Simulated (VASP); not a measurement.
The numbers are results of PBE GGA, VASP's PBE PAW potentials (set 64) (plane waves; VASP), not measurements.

Input for VASP

### KPOINTS
```
Automatic mesh
0
Gamma
1 1 1
0 0 0
```

### INCAR
```
SYSTEM = Ga36N35
PREC = Normal
ENCUT = 400
EDIFF = 1E-5
NELM = 100
ALGO = Fast
LREAL = Auto
LASPH = .TRUE.
ISMEAR = 0
SIGMA = 0.05
GGA = PE
LMAXMIX = 4
LWAVE = .FALSE.
LCHARG = .FALSE.
NELMIN = 4
ISYM = 0
NELECT = 286.0
IBRION = 2
ISIF = 2
NSW = 60
EDIFFG = -0.03
```

File POSCAR:
```
Ga36N35
1
    4.8683178927    -8.4321738171     0.0000000000
    4.8683178927     8.4321738171     0.0000000000
    0.0000000000     0.0000000000    10.5562839806
Ga N
36 35
Direct
  0.2222220000   0.1111110000   0.2500000000
  0.1111110000   0.2222220000   0.0000000000
  0.2222220000   0.1111110000   0.7500000000
  0.1111110000   0.2222220000   0.5000000000
  0.2222220000   0.4444440000   0.2500000000
  0.1111110000   0.5555560000   0.0000000000
  0.2222220000   0.4444440000   0.7500000000
  0.1111110000   0.5555560000   0.5000000000
  0.2222220000   0.7777780000   0.2500000000
  0.1111110000   0.8888890000   0.0000000000
  0.2222220000   0.7777780000   0.7500000000
  0.1111110000   0.8888890000   0.5000000000
  0.5555560000   0.1111110000   0.2500000000
  0.4444440000   0.2222220000   0.0000000000
  0.5555560000   0.1111110000   0.7500000000
  0.4421790000   0.2200230000   0.4968720000
  0.5545870000   0.4384080000   0.2463480000
  0.4444440000   0.5555560000   0.0000000000
  0.5555560000   0.4444440000   0.7500000000
  0.4395550000   0.5501220000   0.5034650000
  0.5555560000   0.7777780000   0.2500000000
  0.4444440000   0.8888890000   0.0000000000
  0.5555560000   0.7777780000   0.7500000000
  0.4444440000   0.8888890000   0.5000000000
  0.8888890000   0.1111110000   0.2500000000
  0.7777780000   0.2222220000   0.0000000000
  0.8888890000   0.1111110000   0.7500000000
  0.7777780000   0.2222220000   0.5000000000
  0.8888890000   0.4444440000   0.2500000000
  0.7777780000   0.5555560000   0.0000000000
  0.8888890000   0.4444440000   0.7500000000
  0.7760360000   0.5537090000   0.5038200000
  0.8888890000   0.7777780000   0.2500000000
  0.7777780000   0.8888890000   0.0000000000
  0.8888890000   0.7777780000   0.7500000000
  0.7777780000   0.8888890000   0.5000000000
  0.2239110000   0.1170520000   0.4344490000
  0.1111110000   0.2222220000   0.1885000000
  0.2222220000   0.1111110000   0.9385000000
  0.1111110000   0.2222220000   0.6885000000
  0.2174900000   0.4446560000   0.4347650000
  0.1111110000   0.5555560000   0.1885000000
  0.2222220000   0.4444440000   0.9385000000
  0.1111110000   0.5555560000   0.6885000000
  0.2222220000   0.7777780000   0.4385000000
  0.1111110000   0.8888890000   0.1885000000
  0.2222220000   0.7777780000   0.9385000000
  0.1111110000   0.8888890000   0.6885000000
  0.5574610000   0.1172660000   0.4349410000
  0.4427000000   0.2158220000   0.1881800000
  0.5555560000   0.1111110000   0.9385000000
  0.4463350000   0.2261090000   0.6891220000
  0.4452980000   0.5516620000   0.1931410000
  0.5555560000   0.4444440000   0.9385000000
  0.4492170000   0.5551140000   0.6884760000
  0.5615610000   0.7803130000   0.4357970000
  0.4444440000   0.8888890000   0.1885000000
  0.5555560000   0.7777780000   0.9385000000
  0.4444440000   0.8888890000   0.6885000000
  0.8888890000   0.1111110000   0.4385000000
  0.7777780000   0.2222220000   0.1885000000
  0.8888890000   0.1111110000   0.9385000000
  0.7777780000   0.2222220000   0.6885000000
  0.8895540000   0.4395230000   0.4346840000
  0.7842390000   0.5568250000   0.1885870000
  0.8888890000   0.4444440000   0.9385000000
  0.7728730000   0.5509890000   0.6918460000
  0.8844340000   0.7747180000   0.4387610000
  0.7777780000   0.8888890000   0.1885000000
  0.8888890000   0.7777780000   0.9385000000
  0.7777780000   0.8888890000   0.6885000000
```

POTCAR, in this order: Ga N (PBE.64 set). Program: vasp_gam.

Output of the run:

### OSZICAR
```
...
RMM:   2    -0.408204819506E+03   -0.26951E-02   -0.33617E-02   358   0.404E-01    0.104E-01
RMM:   3    -0.408205191703E+03   -0.37220E-03   -0.58221E-03   395   0.155E-01    0.791E-02
RMM:   4    -0.408205063788E+03    0.12791E-03   -0.79849E-04   362   0.639E-02    0.279E-02
RMM:   5    -0.408205069336E+03   -0.55483E-05   -0.22847E-04   387   0.315E-02    0.128E-02
RMM:   6    -0.408205069916E+03   -0.57994E-06   -0.59290E-05   306   0.153E-02
  27 F= -.40820507E+03 E0= -.40820507E+03  d E =-.779442E-02
       N       E                     dE             d eps       ncg     rms          rms(c)
DAV:   1    -0.408205356832E+03   -0.28750E-03   -0.29714E-01   396   0.141E+00    0.961E-02
RMM:   2    -0.408205762777E+03   -0.40595E-03   -0.50013E-03   358   0.156E-01    0.402E-02
RMM:   3    -0.408205822715E+03   -0.59938E-04   -0.89105E-04   397   0.603E-02    0.304E-02
RMM:   4    -0.408205804985E+03    0.17730E-04   -0.11752E-04   362   0.246E-02    0.107E-02
RMM:   5    -0.408205805698E+03   -0.71231E-06   -0.31140E-05   241   0.122E-02
  28 F= -.40820581E+03 E0= -.40820581E+03  d E =-.853021E-02
       N       E                     dE             d eps       ncg     rms          rms(c)
DAV:   1    -0.408208526354E+03   -0.27214E-02   -0.75801E-01   364   0.226E+00    0.153E-01
RMM:   2    -0.408209583011E+03   -0.10567E-02   -0.13154E-02   359   0.255E-01    0.651E-02
RMM:   3    -0.408209737222E+03   -0.15421E-03   -0.23452E-03   401   0.972E-02    0.500E-02
RMM:   4    -0.408209685494E+03    0.51728E-04   -0.29445E-04   360   0.395E-02    0.167E-02
RMM:   5    -0.408209686364E+03   -0.86931E-06   -0.82192E-05   355   0.195E-02
  29 F= -.40820969E+03 E0= -.40820969E+03  d E =-.388067E-02
       N       E                     dE             d eps       ncg     rms          rms(c)
DAV:   1    -0.408209904028E+03   -0.21853E-03   -0.37692E-01   364   0.159E+00    0.109E-01
RMM:   2    -0.408210446437E+03   -0.54241E-03   -0.66837E-03   359   0.182E-01    0.471E-02
RMM:   3    -0.408210526686E+03   -0.80249E-04   -0.12038E-03   404   0.695E-02    0.365E-02
RMM:   4    -0.408210500017E+03    0.26669E-04   -0.15379E-04   361   0.286E-02    0.118E-02
RMM:   5    -0.408210500282E+03   -0.26485E-06   -0.38522E-05   255   0.137E-02
  30 F= -.40821050E+03 E0= -.40821050E+03  d E =-.469458E-02
       N       E                     dE             d eps       ncg     rms          rms(c)
DAV:   1    -0.408211707280E+03   -0.12073E-02   -0.90051E-01   364   0.247E+00    0.162E-01
RMM:   2    -0.408212932219E+03   -0.12249E-02   -0.15186E-02   358   0.275E-01    0.681E-02
RMM:   3    -0.408213119352E+03   -0.18713E-03   -0.27666E-03   400   0.106E-01    0.529E-02
RMM:   4    -0.408213060485E+03    0.58867E-04   -0.33314E-04   362   0.425E-02    0.177E-02
RMM:   5    -0.408213061025E+03   -0.54030E-06   -0.93073E-05   367   0.212E-02
  31 F= -.40821306E+03 E0= -.40821306E+03  d E =-.256074E-02
       N       E                     dE             d eps       ncg     rms          rms(c)
DAV:   1    -0.408213074449E+03   -0.13964E-04   -0.88102E-02   396   0.772E-01    0.519E-02
RMM:   2    -0.408213203612E+03   -0.12916E-03   -0.15692E-03   358   0.887E-02    0.226E-02
RMM:   3    -0.408213224022E+03   -0.20410E-04   -0.29371E-04   404   0.343E-02    0.179E-02
RMM:   4    -0.408213217823E+03    0.61997E-05   -0.36761E-05   254   0.141E-02
  32 F= -.40821322E+03 E0= -.40821322E+03  d E =-.271754E-02
       N       E                     dE             d eps       ncg     rms          rms(c)
DAV:   1    -0.408213582200E+03   -0.35818E-03   -0.61167E-01   364   0.203E+00    0.133E-01
RMM:   2    -0.408214385061E+03   -0.80286E-03   -0.99765E-03   359   0.225E-01    0.571E-02
RMM:   3    -0.408214511046E+03   -0.12598E-03   -0.18267E-03   400   0.867E-02    0.434E-02
RMM:   4    -0.408214473842E+03    0.37203E-04   -0.22584E-04   363   0.349E-02    0.150E-02
RMM:   5    -0.408214474724E+03   -0.88136E-06   -0.63345E-05   323   0.172E-02
  33 F= -.40821447E+03 E0= -.40821447E+03  d E =-.125690E-02
       N       E                     dE             d eps       ncg     rms          rms(c)
DAV:   1    -0.408214475087E+03   -0.12442E-05   -0.20258E-05   308   0.123E-02    0.331E-03
RMM:   2    -0.408214475533E+03   -0.44645E-06   -0.52579E-06   213   0.602E-03    0.234E-03
RMM:   3    -0.408214475564E+03   -0.30772E-07   -0.84849E-07   156   0.244E-03    0.141E-03
RMM:   4    -0.408214475601E+03   -0.37287E-07   -0.36430E-07    98   0.173E-03
  34 F= -.40821448E+03 E0= -.40821448E+03  d E =-.125778E-02
       N       E                     dE             d eps       ncg     rms          rms(c)
DAV:   1    -0.408214773171E+03   -0.29761E-03   -0.23034E-01   364   0.124E+00    0.901E-02
RMM:   2    -0.408215122940E+03   -0.34977E-03   -0.42614E-03   358   0.144E-01    0.384E-02
RMM:   3    -0.408215169496E+03   -0.46556E-04   -0.73349E-04   397   0.541E-02    0.276E-02
RMM:   4    -0.408215154452E+03    0.15044E-04   -0.10140E-04   361   0.226E-02    0.881E-03
RMM:   5    -0.408215155014E+03   -0.56148E-06   -0.22312E-05   224   0.106E-02
  35 F= -.40821516E+03 E0= -.40821516E+03  d E =-.679412E-03
       N       E                     dE             d eps       ncg     rms          rms(c)
DAV:   1    -0.408215156508E+03   -0.20565E-05   -0.55122E-04   396   0.608E-02    0.435E-03
RMM:   2    -0.408215157049E+03   -0.54040E-06   -0.88278E-06   205   0.665E-03    0.196E-03
RMM:   3    -0.408215157014E+03    0.34383E-07   -0.84130E-07   133   0.236E-03    0.104E-03
RMM:   4    -0.408215156961E+03    0.53351E-07   -0.18072E-07    70   0.158E-03
  36 F= -.40821516E+03 E0= -.40821516E+03  d E =-.681360E-03
       N       E                     dE             d eps       ncg     rms          rms(c)
DAV:   1    -0.408215277650E+03   -0.12064E-03   -0.12818E-01   358   0.923E-01    0.647E-02
RMM:   2    -0.408215460199E+03   -0.18255E-03   -0.22663E-03   358   0.106E-01    0.284E-02
RMM:   3    -0.408215485549E+03   -0.25350E-04   -0.39789E-04   394   0.400E-02    0.205E-02
RMM:   4    -0.408215477277E+03    0.82717E-05   -0.54930E-05   317   0.166E-02
  37 F= -.40821548E+03 E0= -.40821548E+03  d E =-.320316E-03
       N       E                     dE             d eps       ncg     rms          rms(c)
DAV:   1    -0.408215487051E+03   -0.15018E-05   -0.24463E-03   428   0.128E-01    0.882E-03
RMM:   2    -0.408215490103E+03   -0.30520E-05   -0.42405E-05   255   0.144E-02    0.373E-03
RMM:   3    -0.408215490163E+03   -0.60532E-07   -0.49108E-06   195   0.508E-03    0.237E-03
RMM:   4    -0.408215489960E+03    0.20352E-06   -0.75029E-07   135   0.216E-03
  38 F= -.40821549E+03 E0= -.40821549E+03  d E =-.332999E-03
       N       E                     dE             d eps       ncg     rms          rms(c)
DAV:   1    -0.408215465113E+03    0.25051E-04   -0.92301E-02   358   0.786E-01    0.558E-02
RMM:   2    -0.408215600656E+03   -0.13554E-03   -0.16494E-03   358   0.905E-02    0.240E-02
RMM:   3    -0.408215620213E+03   -0.19558E-04   -0.29103E-04   395   0.341E-02    0.173E-02
RMM:   4    -0.408215614653E+03    0.55608E-05   -0.37214E-05   256   0.139E-02
  39 F= -.40821561E+03 E0= -.40821561E+03  d E =-.124693E-03
       N       E                     dE             d eps       ncg     rms          rms(c)
DAV:   1    -0.408215627904E+03   -0.76908E-05   -0.52405E-03   380   0.188E-01    0.128E-02
RMM:   2    -0.408215635170E+03   -0.72657E-05   -0.91039E-05   341   0.211E-02    0.536E-03
RMM:   3    -0.408215635641E+03   -0.47130E-06   -0.11626E-05   210   0.754E-03    0.364E-03
RMM:   4    -0.408215635363E+03    0.27879E-06   -0.20938E-06   188   0.316E-03
  40 F= -.40821564E+03 E0= -.40821564E+03  d E =-.145403E-03
```

File OUTCAR:
```
------------------------ aborting loop because EDIFF is reached ----------------------------------------
  FORCE on cell =-STRESS in cart. coord.  units (eV):
  Direction    XX          YY          ZZ          XY          YZ          ZX
  --------------------------------------------------------------------------------------
  Total       24.2745712     20.4660702     24.0641775      3.6651779      3.2263183      5.5756130
  in kB       44.8748086     37.8342824     44.4858675      6.7755741      5.9642831     10.3072703
  external PRESSURE =      42.3983195 kB  Pullay stress =       0.0000000 kB
  volume of cell :      866.68
      direct lattice vectors                 reciprocal lattice vectors
     4.868317893 -8.432173817  0.000000000     0.102704879 -0.059296690  0.000000000
     4.868317893  8.432173817  0.000000000     0.102704879  0.059296690  0.000000000
     0.000000000  0.000000000 10.556283981     0.000000000  0.000000000  0.094730305
  FREE ENERGIE OF THE ION-ELECTRON SYSTEM (eV)
  ---------------------------------------------------
  free  energy   TOTEN  =      -408.2156353626 eV

  energy  without entropy=     -408.2156353626  energy(sigma->0) =     -408.21563536

 reached required accuracy - stopping structural energy minimisation
```
(Selected blocks of OUTCAR.)

CONTCAR:
```
Ga36N35
   1.00000000000000
     4.8683178927000004   -8.4321738171000007    0.0000000000000000
     4.8683178927000004    8.4321738171000007    0.0000000000000000
     0.0000000000000000    0.0000000000000000   10.5562839805999999
  Ga              N
    36    35
Direct
     0.2178017445616379    0.1037467487945435    0.2469905398660139
     0.1117795776262101    0.2211838187044768    0.9994286776338550
     0.2267785317204458    0.1159131512653200    0.7425690702958126
     0.1161305940704937    0.2275335924362357    0.4997432746766429
     0.2259774697340502    0.4429020036649554    0.2535967945528386
     0.1103004405477016    0.5536088173769894    0.0037204027005669
     0.2222149616057192    0.4466514952866693    0.7524481116912031
     0.1113127991389988    0.5560185870727998    0.5010759566278187
     0.2205733337751029    0.7740760568516224    0.2495391359006958
     0.1103799252307774    0.8878253903395442    0.9988470879835302
     0.2225819365292167    0.7792146000092642    0.7500617661437832
     0.1117441440964185    0.8889533691459681    0.4996254585995506
     0.5532882745729891    0.1036846261100616    0.2468875523526025
     0.4414370414592707    0.2156679202099201    0.9934477852226621
     0.5558486633057563    0.1158243515516033    0.7425851075582146
     0.4529655826780949    0.2386690297765187    0.4750863795320102
     0.5415620443680517    0.4154441207723930    0.2612749604261075
     0.4450815189608532    0.5518336858451282    0.0028056724872357
     0.5569519641924165    0.4474093284779729    0.7493086548079331
     0.4720110712814463    0.5643179524061351    0.5096724040492667
     0.5546086765873822    0.7711364647420524    0.2497532340855540
     0.4442365565023997    0.8878419514261657    0.9985977525481320
     0.5571805456846454    0.7820851698029895    0.7530475375963199
     0.4436378383458235    0.8889572446157683    0.4997487070774017
     0.8893368212195246    0.1111070578155871    0.2498000304622696
     0.7767384480355636    0.2213129618209073    0.9994969951741814
     0.8900185403987200    0.1133603338256968    0.7499260417826001
     0.7783506146697531    0.2273558715522604    0.4995867267347167
     0.8845564217063808    0.4428249814854482    0.2536473640728766
     0.7736660856707995    0.5518585398793188    0.0027731121246852
     0.8909046648038055    0.4465633296773385    0.7524116609529130
     0.7584468100313113    0.5641270821739086    0.5095775034224101
     0.8837459339455270    0.7710457985439294    0.2498349013074393
     0.7780191795505764    0.8892251174594342    0.0020606677857418
     0.8910971162320398    0.7819982239963766    0.7530229508304633
     0.7813625402287900    0.8963138161653788    0.4991898981182601
     0.2197117837544227    0.1098315162335403    0.4363194766911850
     0.1114024340454232    0.2204925253503244    0.1880055096193195
     0.2198476727280010    0.1087957528495875    0.9314309782965789
     0.1119810872262538    0.2253304509395982    0.6877198939515377
     0.2360871085334506    0.4515709840173115    0.4429002405868765
     0.1089293317291083    0.5502963379704939    0.1924961605834441
     0.2220055160806634    0.4440321114667378    0.9410721023288109
     0.1117314347691922    0.5570223357166832    0.6891559185191014
     0.2219134534241144    0.7773336443222056    0.4378661651091780
     0.1051920846427435    0.8807855334647879    0.1869256524186749
     0.2211374984345338    0.7756158985980540    0.9385284102333113
     0.1126233188322930    0.8911721768664786    0.6876186603022035
     0.5570570892321490    0.1097032234599900    0.4362860405510510
     0.4335588574707953    0.1997721646634502    0.1759400713740672
     0.5561645224446188    0.1088558497950325    0.9314507329960438
     0.4484317386359170    0.2300578103052768    0.6737584593932049
     0.4467032356200858    0.5476392110820807    0.1914557017255628
     0.5534082516693890    0.4399864413490442    0.9375473805791474
     0.4435642167402871    0.5602544620199129    0.6974045247696881
     0.5590271615041876    0.7836904174892348    0.4371505133412785
     0.4426826136021307    0.8806781414531668    0.1867675865697626
     0.5558852460677497    0.7761945666119160    0.9410123574902064
     0.4446356548267361    0.8911098046666901    0.6876975602071572
     0.8933069268985621    0.1194963953079420    0.4381302380990318
     0.7765546823167586    0.2204115768526700    0.1880557249840305
     0.8891139852930237    0.1109917646791348    0.9384699361135788
     0.7800182254849425    0.2252260742122053    0.6876026101258774
     0.8822436396661799    0.4515084428998922    0.4429163755821446
     0.7684979442314900    0.5475971544179431    0.1914090705282694
     0.8890022254415275    0.4440743650896106    0.9410451666294073
     0.7831046595543019    0.5601770628162611    0.6973632278578943
     0.8910959608493161    0.7836286574676888    0.4372052454907700
     0.7775986445724375    0.8878917925744825    0.1896745967339412
     0.8871444131361917    0.7762283102592816    0.9410215582260633
     0.7789949674723236    0.8917094516506130    0.6881602748072261
```

### OUTCAR
```
 val. band max:        4.5061861945   @ k =   0.0000   0.0000   0.0000

 cond. band min:       5.7451019586   @ k =   0.0000   0.0000   0.0000


 Fermi energy:         4.8048017223

 k-point     1 :       0.0000    0.0000    0.0000
  band No.  band energies     occupation
      1     -12.9199      2.00000
      2     -12.0737      2.00000
      3     -12.0419      2.00000
      4     -11.7217      2.00000
      5     -11.6981      2.00000
      6     -11.6859      2.00000
      7     -11.6308      2.00000
      8     -11.6203      2.00000
      9     -11.4661      2.00000
     10     -11.0621      2.00000
     11     -11.0429      2.00000
     12     -11.0402      2.00000
     13     -11.0361      2.00000
     14     -11.0135      2.00000
     15     -11.0052      2.00000
     16     -10.9739      2.00000
     17     -10.9631      2.00000
     18     -10.9403      2.00000
     19     -10.9324      2.00000
     20     -10.8632      2.00000
     21     -10.7771      2.00000
     22     -10.6026      2.00000
     23     -10.2912      2.00000
     24     -10.2891      2.00000
     25     -10.2778      2.00000
     26     -10.2656      2.00000
     27     -10.2267      2.00000
     28     -10.2067      2.00000
     29     -10.1951      2.00000
     30     -10.1834      2.00000
     31     -10.1575      2.00000
     32     -10.1518      2.00000
     33     -10.1197      2.00000
     34     -10.0705      2.00000
     35     -10.0411      2.00000
     36      -4.1420      2.00000
     37      -3.9481      2.00000
     38      -3.4027      2.00000
     39      -3.3874      2.00000
     40      -3.3743      2.00000
     41      -3.3514      2.00000
     42      -3.2204      2.00000
     43      -3.2020      2.00000
     44      -3.2015      2.00000
     45      -3.1642      2.00000
     46      -3.1025      2.00000
     47      -3.0198      2.00000
     48      -2.8987      2.00000
     49      -2.8829      2.00000
     50      -2.8731      2.00000
     51      -2.8495      2.00000
...
```

At this cut-off the stress carries a Pulay error, which pulls relaxed volumes low. The cell is charged, with a uniform compensating background. The supercell is sampled at Γ alone, which is coarse: total energies, pressure and levels can be off, energies of defects by several tenths of an eV.

The cell is a supercell with a defect, built from GaN (wurtzite): vac_N, charge -3. The run is not spin-polarised, so no state with unpaired spins was tried. The log's "val. band max" and "cond. band min" are only the highest filled and lowest empty levels of this charged cell: the added electrons fill levels above the valence band of GaN, so the spacing of the two is not the band gap of GaN.
